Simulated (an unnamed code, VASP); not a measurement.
## Ti2NF2 (Ti2NF2 MXene bilayer, AB): VASP beside the unnamed code

Aim: how closely do two programs agree when they are given the same cell, functional and k mesh? The cell is taken from a series of runs on this material, whose earlier steps may have relaxed, scaled, displaced or heated it; both programs get it as it stands.

Main program and level: unnamed code; plane waves, with VASP 6.6.1 beside it; PBE with D3(BJ).

### 1. The starting structure

The cell holds 10 atoms: 4 F, 4 Ti and 2 N. Its edges and angles: a = 3.025 Å, b = 3.025 Å, c = 30.113 Å, α = 90.0°, β = 90.0°, γ = 120.0°. Vacuum lies along c.

### 2. The unnamed code: single point, PBE with D3(BJ)

The unnamed code runs on its default PAW (the set named soft_2) files.

A single point takes one fixed geometry, so differences don't come from the geometry; what else differs is listed under the comparison.

The input, input.yaml:

```yaml
crystal:
  lattice:
    - [3.0251070851, 0.0, 0.0]
    - [-1.5125535425, 2.6198195848, 0.0]
    - [0.0, 0.0, 30.113060794]
  atoms:
    - { symbol: F, position: [0.3333333333, 0.6666666667, 0.298873637] }
    - { symbol: Ti, position: [0.6666666667, 0.3333333333, 0.3405756745] }
    - { symbol: "N", position: [0.0, 0.0, 0.3763780793] }
    - { symbol: Ti, position: [0.3333333333, 0.6666666667, 0.4121850962] }
    - { symbol: F, position: [0.6666666667, 0.3333333333, 0.4536592319] }
    - { symbol: F, position: [0.6666666667, 0.3333333333, 0.5463407681] }
    - { symbol: Ti, position: [0.0, 0.0, 0.5878149038] }
    - { symbol: "N", position: [0.3333333333, 0.6666666667, 0.6236219207] }
    - { symbol: Ti, position: [0.6666666667, 0.3333333333, 0.6594243255] }
    - { symbol: F, position: [0.0, 0.0, 0.701126363] }
kpoints:
  mp_grid: { grid: [18, 18, 1] }
  band_path:
    path: [[0, 0, 0], [0.5, 0, 0], [0.33333333, 0.33333333, 0], [0, 0, 0]]
    npoints: 16
hamiltonian:
  xc: pbe
  dispersion: d3bj
scf:
  occupations: { method: fermi_dirac, width: 0.05 }
  convergence: { dr2_threshold: 1.0e-10 }
efield:
  axis: 3
  dipole_correction: true
  ramp_position: 0.97
  ramp_width: 0.06
  amplitude: 0
output:
  dos: { projected: true, e_range: [-6, 5] }
  bader: true
  write_potential: true
  write_density: true
  volumetric_format: npy
  elf: true
```

Started as:

```sh
> dft run input.yaml --threads 4 --pin off --max-ram 6144MiB --backend cpu --events-out ev --progress --plain --runs-dir out
```

Numbers of over 12 decimals in the logs are rounded to 6 here.

The log of the run:

```text
Engine: dft, aarch64-unknown-linux-gnu
Pseudopotentials: kind: paw
Pseudopotential: F, paw, valence charge 7, recommended cutoff 420 eV (normal), F.paw
Pseudopotential: Ti, paw, valence charge 12, recommended cutoff 420 eV (normal), Ti.paw
Pseudopotential: N, paw, valence charge 5, recommended cutoff 420 eV (normal), N.paw
Functional definition: PBE
  parameter kappa = 0.804
  parameter beta = 0.066725
  exchange = pbe_x(kappa = kappa, mu = beta*pi^2/3)
  correlation = pbe_c(beta = beta)
Crystal: 10 atoms, lattice volume = 238.653 Å³
Basis set: ecut = 420 eV, 4589 PW (Γ)
Bands: 53, of which v1, the nominal top of the filled ones, is band 43 counted from 1 (42 counted from 0)
Symmetry: 6 space group operations
k-points: 37 of 324 (time reversal used)
Non-local potential: F, projectors of the file, l = 0: 2, l = 1: 2, l = 2: 1
Non-local potential: Ti, projectors of the file, l = 0: 3, l = 1: 2, l = 2: 3, l = 3: 1
Non-local potential: N, projectors of the file, l = 0: 2, l = 1: 2, l = 2: 1
PAW form: soft (Blöchl's): semilocal exchange-correlation on the pseudo side does not see the compensation charge
PAW one-centre angular grid: F, 110 points (default); XC on 64 Gauss nodes
PAW one-centre angular grid: Ti, 590 points (default); XC on 64 Gauss nodes
PAW one-centre angular grid: N, 110 points (default); XC on 64 Gauss nodes
Initial density: superposition of atomic densities (neutral atoms: chi_scale 0, normalization atom), corrected by the library's trained network
Initial wavefunctions: pseudopotential atomic-orbital guess
Functional: x = pbe(κ = 0.804, μ = 0.219515), c = pbe(β = 0.066725)
SCF iter   1: F=—  HF=-14016.221636 eV  |F-HF|=—  |Δ(HF+E_count)|=         —  Δρ=3.48e-3  dr2=4.52e-2  ethr=1.77e-3  p=0.000 e·Å  D=1.49e-13 V/Å  ΔV_dip=-0.00 eV  dr2_dipole=3.82e-8  V_vac-E_F(+/−)=4.57/4.57 eV  ⟨swp⟩=6.8  Hψ=8322  notcnv=0  defer=1
efield: sawtooth ramp at fractional position 0.9700 (set: `efield.ramp_position`, or a place that a band, a saddle search or an elastic batch's reference lends), width 0.0600; the density the first Hamiltonian is built on has a dipole p = 0.000 e·Å; the dipole correction subtracts the counter field D = 1.49e-13 V/Å, which shifts the + side's vacuum level by -0.00 eV against the − side's; the planar-averaged density in the ramp window peaks in size at 3.2e-5 e/Å³
preconditioner: auto → LDOS  [metal: Δε(μ)=0.003 eV  Ē_g=11.083 eV  σ=0.050 eV  W_gap=0.01  n_scr=22 (ndim 8)  ℏωp=17.7 eV  f_vac=0.556  D(μ)=4.15/eV (n_scr^D=16)  β→1.0]
SCF iter   2: F=—  HF=-14016.225936 eV  |F-HF|=—  |Δ(HF+E_count)|=   4.30e-3  Δρ=2.44e-3  dr2=1.41e-2  ethr=5.25e-5  p=0.000 e·Å  D=1.72e-5 V/Å  ΔV_dip=-0.00 eV  dr2_dipole=9.50e-8  V_vac-E_F(+/−)=4.41/4.41 eV  ⟨swp⟩=3.7  Hψ=5068  notcnv=0  defer=32
SCF iter   3: F=—  HF=-14016.223566 eV  |F-HF|=—  |Δ(HF+E_count)|=   2.37e-3  Δρ=7.86e-4  dr2=1.49e-3  ethr=1.64e-5  p=0.000 e·Å  D=2.23e-6 V/Å  ΔV_dip=-0.00 eV  dr2_dipole=3.48e-9  V_vac-E_F(+/−)=4.46/4.46 eV  ⟨swp⟩=2.0  Hψ=3117  notcnv=0  defer=32
SCF iter   4: F=—  HF=-14016.223427 eV  |F-HF|=—  |Δ(HF+E_count)|=   1.39e-4  Δρ=1.07e-4  dr2=2.60e-5  ethr=1.73e-6  p=-0.000 e·Å  D=-1.64e-7 V/Å  ΔV_dip=0.00 eV  dr2_dipole=1.47e-11  V_vac-E_F(+/−)=4.44/4.44 eV  ⟨swp⟩=2.0  Hψ=2768  notcnv=0  defer=32
SCF iter   5: F=—  HF=-14016.223457 eV  |F-HF|=—  |Δ(HF+E_count)|=   3.01e-5  Δρ=3.53e-5  dr2=2.55e-6  ethr=3.03e-8  p=-0.000 e·Å  D=-2.05e-7 V/Å  ΔV_dip=0.00 eV  dr2_dipole=2.28e-10  V_vac-E_F(+/−)=4.44/4.44 eV  ⟨swp⟩=3.2  Hψ=4281  notcnv=0  defer=32
SCF iter   6: F=—  HF=-14016.223638 eV  |F-HF|=—  |Δ(HF+E_count)|=   1.81e-4  Δρ=9.18e-6  dr2=1.19e-7  ethr=2.96e-9  p=-0.000 e·Å  D=-1.19e-7 V/Å  ΔV_dip=0.00 eV  dr2_dipole=6.98e-11  V_vac-E_F(+/−)=4.44/4.44 eV  ⟨swp⟩=2.0  Hψ=2824  notcnv=0  defer=32
SCF iter   7: F=—  HF=-14016.223638 eV  |F-HF|=—  |Δ(HF+E_count)|=   1.38e-7  Δρ=2.68e-6  dr2=1.16e-8  ethr=1.39e-10  p=0.000 e·Å  D=8.98e-9 V/Å  ΔV_dip=-0.00 eV  dr2_dipole=4.36e-12  V_vac-E_F(+/−)=4.44/4.44 eV  ⟨swp⟩=3.2  Hψ=4365  notcnv=0  defer=32
SCF iter   8: F=—  HF=-14016.223638 eV  |F-HF|=—  |Δ(HF+E_count)|=   3.27e-8  Δρ=9.26e-7  dr2=1.59e-9  ethr=1.35e-11  p=0.000 e·Å  D=7.86e-9 V/Å  ΔV_dip=-0.00 eV  dr2_dipole=1.61e-15  V_vac-E_F(+/−)=4.44/4.44 eV  ⟨swp⟩=3.0  Hψ=4285  notcnv=0  defer=32
SCF iter   9: F=-14016.223638 eV  HF=-14016.223638 eV  |F-HF|=3.64e-11  |Δ(HF+E_count)|=   1.26e-9  Δρ=1.79e-7  dr2=4.32e-11  ethr=1.00e-12  p=0.000 e·Å  D=6.96e-9 V/Å  ΔV_dip=-0.00 eV  dr2_dipole=5.35e-14  V_vac-E_F(+/−)=4.44/4.44 eV  ⟨swp⟩=7.8  Hψ=7702  notcnv=0
SCF 1 converged in 9 iterations: F = -14016.223638 eV  dr2 = 4.32e-11
  greatest PAW one-centre occupation: 0.999 electrons in one spin orbital (limit 2), on the Ti atom at site 6 (counted from 0), in its partial waves of l = 0
NSCF: frozen V_eff on 49 k-points
efield: sawtooth ramp at fractional position 0.9700 (kept from the solve that this one continues, or follows in the run), width 0.0600; the density the first Hamiltonian is built on has a dipole p = 0.000 e·Å; the dipole correction subtracts the counter field D = 6.96e-9 V/Å, which shifts the + side's vacuum level by -0.00 eV against the − side's; the planar-averaged density in the ramp window peaks in size at 5.4e-6 e/Å³
WARN: The output density's exchange-correlation potential varies sharply where the density is thin. Do not read a vacuum level from v_tot or v_xc, or from such a field of the output density. On a cell that repeats whose density bears no net charge and no dipole along the vacuum's axis use v_es (v_loc + v_h of the components); under efield.dipole_correction with no amplitude use v_es + v_field, which holds any externa [...]
SCF converged after 9 iterations
Free energy (F): -14016.223638 eV
Harris-Foulkes:  -14016.223638 eV  (|F-HF|=3.64e-11)
Internal energy: -14016.191203 eV  (E = F + TS)
E sigma→0 (E₀):  -14016.207421 eV
Entropy (-TS):   -0.032435 eV (-3.244 meV/atom)
Fermi energy:    3.334779 eV
Dipole field:    D = -0.000000 V/Å  (p = -0.000000 e·Å, saw-weighted, corrected)
Work function:   Φ+ = 4.4384 eV   Φ− = 4.4384 eV
Levels:          The Fermi level and band energies are counted from a zero that moves with the ramp; work functions are not
--- Per-component energies (eV) ---
  E_band       = -1516.488979
  E_kinetic    = 2192.834674
  E_local      = -128523.501772  (includes V_loc(G=0)·N_el)
  E_nonlocal   = 415.458719
  E_hartree    = 63221.797330
  E_xc         = -835.797844
  E_vxc        = -1058.764372  (∫ρ·V_xc dr)
  E_paw        = -5247.422665  (= ΣΔE_a)
  E_vpaw       = -986.118806  (= ΣTr[D̂ρ^β])
  E_aug_tail   = 0.008787  (compensation charges beyond the density's cutoff)
  E_efield     = 0.000000  (sawtooth field / dipole correction)
  E_vefield    = 0.000000  (∫n·V_field dr)
  E_ewald      = 54762.846947
  E_disp       = -2.415379  (pairwise vdW)
  E_smearing   = -0.032435  (= −TS)
  E_closure    = -0.000000  (closes the sum)
  Σ components = -14016.223638   (vs F -14016.223638, Δ=0.00e0)
--- Band table (eV; the first three rows and the last of 37) ---
  k-point 0: bands = [... 39 lower, -1.5701, 2.6962, 2.6962, 2.6963, 2.6963, 3.3267, 3.3377, 4.6433, ... 6 higher]
  k-point 1: bands = [... 39 lower, -1.5981, 2.6346, 2.6354, 2.7497, 2.7501, 3.3297, 3.3406, 4.5621, ... 6 higher]
  k-point 2: bands = [... 39 lower, -1.6717, 2.4543, 2.4571, 2.9034, 2.9041, 3.3607, 3.3717, 4.4643, ... 6 higher]
  k-point 36: bands = [... 39 lower, -2.1465, 3.2540, 3.2540, 3.4078, 3.4169, 3.4169, 3.4454, 5.0399, ... 6 higher]
--- Bader charges: 10 sites ---
  site symbol  charge [e]  shift [e]
     0      F     -0.7665     0.0002
     1     Ti      1.6842     0.0008
     2      N     -1.8344     0.0020
     3     Ti      1.6833     0.0008
     4      F     -0.7666     0.0002
     5      F     -0.7666     0.0002
     6     Ti      1.6833     0.0008
     7      N     -1.8344     0.0020
     8     Ti      1.6843     0.0008
     9      F     -0.7665     0.0002
  estimated error of the sums over rays = 5.2e-4 e
```

It took 34 s on 4 threads of Arm Neoverse V2, shared host; peak memory 0.88 GiB.

The column dr2 measures how far the density is from self-consistency, as an energy; F and HF (Harris–Foulkes) agree once it is small.

### 3. VASP: single point, PBE with D3(BJ)

The same cell, functional, mesh and smearing now go to VASP, with its own data sets.

Lines of VASP's logs that name or quote its potential files are left out.

The input, INCAR:

```
SYSTEM = Ti2NF2
PREC = Accurate
ENCUT = 520
EDIFF = 1E-06
NELM = 120
ISMEAR = -1
SIGMA = 0.05
LREAL = .FALSE.
ALGO = Normal
GGA = PE
IVDW = 12
NBANDS = 53
LASPH = .TRUE.
LORBIT = 11
LWAVE = .FALSE.
LCHARG = .FALSE.
ISIF = 2
LDIPOL = .TRUE.
IDIPOL = 3
DIPOL = 0.5 0.5 0.5
LVHAR = .TRUE.
GGA_COMPAT = .FALSE.
NELMDL = -8
KPAR = 2
```

The input, POSCAR:

```
Ti2NF2
1.0
    3.0251070851      0.0000000000      0.0000000000
   -1.5125535425      2.6198195848      0.0000000000
    0.0000000000      0.0000000000     30.1130607940
F Ti N
4 4 2
Direct
    0.3333333333      0.6666666666      0.2988736370
    0.6666666666      0.3333333333      0.4536592319
    0.6666666666      0.3333333333      0.5463407681
    0.9999999999      1.0000000000      0.7011263630
    0.6666666666      0.3333333333      0.3405756745
    0.3333333333      0.6666666666      0.4121850962
    0.9999999999      1.0000000000      0.5878149038
    0.6666666666      0.3333333333      0.6594243255
    0.9999999999      1.0000000000      0.3763780793
    0.3333333333      0.6666666666      0.6236219207
```

The input, KPOINTS:

```
Automatic mesh
0
Gamma
18 18 1
0 0 0
```

PAW data sets: F, Ti_sv and N (PBE family, release 64).

Started as:

```sh
> mpirun -np 2 vasp_std
```

The log of the run:

```text
[banner, memory and clock lines left out]
running    2 mpi-ranks, on    1 nodes
 distrk:  each k-point on    1 cores,    2 groups
 distr:  one band on    1 cores,    1 groups

 POSCAR found type information on POSCAR F TiN
 POSCAR found :  3 types and      10 ions
 LDA part: xc-table for (Slater+PW92), standard interpolation
 POSCAR, INCAR and KPOINTS ok, starting setup
 FFT: planning ... GRIDC
 FFT: planning ... GRID_SOFT
 FFT: planning ... GRID
 WAVECAR not read
 entering main loop
       N       E                     dE             d eps       ncg     rms          rms(c)
DAV:   1     0.128974318159E+04    0.12897E+04   -0.45512E+04  4234   0.169E+03
DAV:   2     0.125117866385E+03   -0.11646E+04   -0.11264E+04  4435   0.527E+02
DAV:   3    -0.772455145919E+02   -0.20236E+03   -0.20008E+03  5512   0.213E+02
DAV:   4    -0.954044464316E+02   -0.18159E+02   -0.18108E+02  6156   0.609E+01
DAV:   5    -0.969774602666E+02   -0.15730E+01   -0.15726E+01  6191   0.141E+01
DAV:   6    -0.970332471150E+02   -0.55787E-01   -0.55784E-01  5924   0.287E+00
DAV:   7    -0.970351442754E+02   -0.18972E-02   -0.18971E-02  5927   0.464E-01
DAV:   8    -0.970351885175E+02   -0.44242E-04   -0.44238E-04  6092   0.823E-02    0.333E+01
DAV:   9    -0.800590530899E+02    0.16976E+02   -0.11162E+02  5659   0.672E+01    0.114E+01
DAV:  10    -0.801616001360E+02   -0.10255E+00   -0.10622E+01  5788   0.182E+01    0.715E+00
DAV:  11    -0.804993666511E+02   -0.33777E+00   -0.37942E+00  5822   0.154E+01    0.514E+00
DAV:  12    -0.804591800916E+02    0.40187E-01   -0.83073E+00  5861   0.147E+01    0.483E+00
DAV:  13    -0.800833045937E+02    0.37588E+00   -0.22791E+00  6138   0.735E+00    0.699E-01
DAV:  14    -0.800922930732E+02   -0.89885E-02   -0.11317E-01  4778   0.204E+00    0.483E-01
[...]
DAV:  24    -0.800897846206E+02   -0.73385E-04   -0.48159E-06  3863   0.124E-02    0.327E-03
DAV:  25    -0.800898146057E+02   -0.29985E-04   -0.18594E-06  3375   0.781E-03    0.175E-03
DAV:  26    -0.800898187458E+02   -0.41401E-05   -0.72273E-07  2706   0.471E-03    0.886E-04
DAV:  27    -0.800898239752E+02   -0.52294E-05   -0.41905E-07  2796   0.372E-03    0.854E-04
DAV:  28    -0.800898261159E+02   -0.21407E-05   -0.14376E-07  2631   0.176E-03    0.628E-04
DAV:  29    -0.800898283962E+02   -0.22803E-05   -0.18895E-07  2682   0.232E-03    0.318E-04
DAV:  30    -0.800898294210E+02   -0.10248E-05   -0.61284E-08  2501   0.116E-03    0.422E-04
DAV:  31    -0.800898300107E+02   -0.58974E-06   -0.29592E-08  2557   0.101E-03
   1 F= -.82504914E+02 E0= -.82488675E+02  d E =-.324768E-01
```

OUTCAR, selected parts (step 3):

```text
ion  position               nearest neighbor table
   1  0.333  0.667  0.299-   5 2.15   5 2.15   5 2.15
   2  0.667  0.333  0.454-   6 2.15   6 2.15   6 2.15
   3  0.667  0.333  0.546-   7 2.15   7 2.15   7 2.15
   4  1.000  0.000  0.701-   8 2.15   8 2.15   8 2.15
   5  0.667  0.333  0.341-   9 2.05   9 2.05   9 2.05   1 2.15   1 2.15   1 2.15   6 2.77   6 2.77
                             6 2.77
   6  0.333  0.667  0.412-   9 2.05   9 2.05   9 2.05   2 2.15   2 2.15   2 2.15   5 2.77   5 2.77
                             5 2.77
   7  1.000  0.000  0.588-  10 2.05  10 2.05  10 2.05   3 2.15   3 2.15   3 2.15   8 2.77   8 2.77
                             8 2.77
   8  0.667  0.333  0.659-  10 2.05  10 2.05  10 2.05   4 2.15   4 2.15   4 2.15   7 2.77   7 2.77
                             7 2.77
   9  1.000  0.000  0.376-   5 2.05   5 2.05   5 2.05   6 2.05   6 2.05   6 2.05
  10  0.333  0.667  0.624-   8 2.05   8 2.05   8 2.05   7 2.05   7 2.05   7 2.05

  LATTYP: Found a hexagonal cell.
 ALAT       =     3.0251070851
 C/A-ratio  =     9.9543784557

 Subroutine GETGRP returns: Found 12 space group operations
 (whereof  6 operations were pure point group operations)

The static configuration has the point symmetry C_3v.
 The point group associated with its full space group is D_3d.

 Found     37 irreducible k-points:

   k-points           NKPTS =     37   k-points in BZ     NKDIM =     37   number of bands    NBANDS=     53

   dimension x,y,z NGX =    24 NGY =   24 NGZ =  224
   dimension x,y,z NGXF=    48 NGYF=   48 NGZF=  448

   ENCUT  =  520.0 eV  38.22 Ry    6.18 a.u.   5.62  5.62 55.99*2*pi/ulx,y,z

   NELECT =      86.0000    total number of electrons

 k-points in reciprocal lattice and weights: Automatic mesh
   0.00000000  0.00000000  0.00000000       0.003
   0.05555556 -0.00000000  0.00000000       0.019
   0.11111111 -0.00000000  0.00000000       0.019
   0.16666667  0.00000000  0.00000000       0.019
   0.22222222 -0.00000000  0.00000000       0.019
   0.27777778  0.00000000  0.00000000       0.019
   0.33333333  0.00000000  0.00000000       0.019
   0.38888889  0.00000000  0.00000000       0.019
   0.44444444 -0.00000000  0.00000000       0.019
[...]
0.33333333  0.27777778  0.00000000       0.037
   0.33333333  0.33333333  0.00000000       0.006

 dipolmoment           0.000000      0.000000      0.000000 electrons x Angstroem

 average (electrostatic) potential at core
       1 -80.6053       2 -80.6478       3 -80.6478       4 -80.6053       5 -80.6483
       6 -80.6481       7 -80.6481       8 -80.6483       9 -68.9753      10 -68.9753

 E-fermi :   1.2418

 k-point     1 :       0.0000    0.0000    0.0000
  band No.  band energies     occupation
    ...
     42       0.6020      1.99999
     43       0.6021      1.99999
     44       0.6021      1.99999
     45       1.2335      1.08316
     46       1.2445      0.97265
     47       2.5454      0.00000
     48       2.5454      0.00000
     49       2.5508      0.00000
     50       2.5508      0.00000
     51       2.5772      0.00000
    ...

 k-point     2 :       0.0556   -0.0000    0.0000
  band No.  band energies     occupation
    ...
     42       0.5417      2.00000
     43       0.6555      1.99998
     44       0.6559      1.99998
     45       1.2364      1.05402
     46       1.2473      0.94480
     47       2.4654      0.00000
     48       2.4741      0.00000
     49       2.5402      0.00000
     50       2.5453      0.00000
     51       2.6058      0.00000
    ...

 k-point     3 :       0.1111   -0.0000    0.0000
  band No.  band energies     occupation
    ...
     42       0.3644      2.00000
     43       0.8093      1.99965
     44       0.8100      1.99964
     45       1.2672      0.75131
     46       1.2783      0.64995
     47       2.3679      0.00000
     48       2.3971      0.00000
     49       2.5598      0.00000
     50       2.5650      0.00000
     51       2.5712      0.00000
    ...

 Edisp (eV)   -2.41508

  Total       0.32194     0.32194     0.05229     0.00000     0.00000     0.00000
  in kB       2.16134     2.16134     0.35103     0.00000     0.00000     0.00000
  external pressure =        1.56 kB  Pullay stress =        0.00 kB

  energy-cutoff  :      520.00
  volume of cell :      238.65
      direct lattice vectors                 reciprocal lattice vectors
     3.025107085  0.000000000  0.000000000     0.330566810  0.190852837  0.000000000
    -1.512553543  2.619819585  0.000000000     0.000000000  0.381705674  0.000000000
     0.000000000  0.000000000 30.113060794     0.000000000  0.000000000  0.033208182

 POSITION                                       TOTAL-FORCE (eV/Angst)
 -----------------------------------------------------------------------------------
      0.00000      1.74655      9.00000        -0.000000      0.000000     -0.030881
      1.51255      0.87327     13.66107         0.000000      0.000000      0.031984
      1.51255      0.87327     16.45199         0.000000      0.000000     -0.031984
      3.02511      0.00000     21.11306         0.000000      0.000000      0.030881
      1.51255      0.87327     10.25578         0.000000      0.000000      0.001170
      0.00000      1.74655     12.41215         0.000000     -0.000000     -0.002205
      3.02511      0.00000     17.70091        -0.000000      0.000000      0.002205
      1.51255      0.87327     19.85728        -0.000000     -0.000000     -0.001170
      3.02511      0.00000     11.33390        -0.000000     -0.000000     -0.000161
      0.00000      1.74655     18.77916         0.000000      0.000000      0.000161
 -----------------------------------------------------------------------------------
    total drift:                                0.000002      0.000001      0.000000

  FREE ENERGIE OF THE ION-ELECTRON SYSTEM (eV)
  ---------------------------------------------------
  free  energy   TOTEN  =       -82.5049135937 eV

  energy  without entropy=      -82.4724368371  energy(sigma->0) =      -82.48867522

 vacuum level on the upper side and lower side of the slab         5.735         5.735

 total charge
# of ion       s       p       d       tot
------------------------------------------
    1        1.737   4.354   0.000   6.091
    2        1.738   4.356   0.000   6.094
    3        1.738   4.356   0.000   6.094
    4        1.737   4.354   0.000   6.091
    5        2.166   6.182   2.036  10.384
    6        2.167   6.182   2.038  10.387
    7        2.167   6.182   2.038  10.387
    8        2.166   6.182   2.036  10.384
    9        1.251   2.545   0.000   3.796
   10        1.251   2.545   0.000   3.796
--------------------------------------------------
tot         18.118  47.239   8.149  73.506

[... 3 further parts left out ...]
```

### 4. Differences

Known differences besides the potentials themselves: the cutoff is 420 eV in the unnamed code and 520 eV in VASP. Total energies have different zeros and are not compared.

Both answers:

```tsv
quantity	unnamed code	VASP	difference
work function, lower of the two faces (eV)	4.44	4.49	-0.05
work function, higher of the two faces (eV)	4.44	4.49	-0.05
```

Where the cell holds vacuum, a pressure given here is an average over it and none of the material.

### 5. What came out

```json
{
  "difference in work function, lower of the two faces (single point, PBE with D3(BJ))": "-0.055 eV"
}
```

The difference in work function, lower of the two faces is -0.055 eV (single point, PBE with D3(BJ)). Such differences can come from data sets, numerical settings and the points named under the comparisons, not from the functional's error against experiment.

[Lines on the potential files, build, host, timing and source positions are cut from VASP's logs without a mark.]

[Logs are printed without paths, hosts, clocks, repeated set-up lines and the standing remarks that a program may print on its own settings, such as how far it seeks lower states.]

[Hosts, paths, dates, database ids (printed as entryN), source tags and the programs' standing remarks are cut or masked in the printed files.]

[VASP runs that did not converge can be left out without a line of their own.]
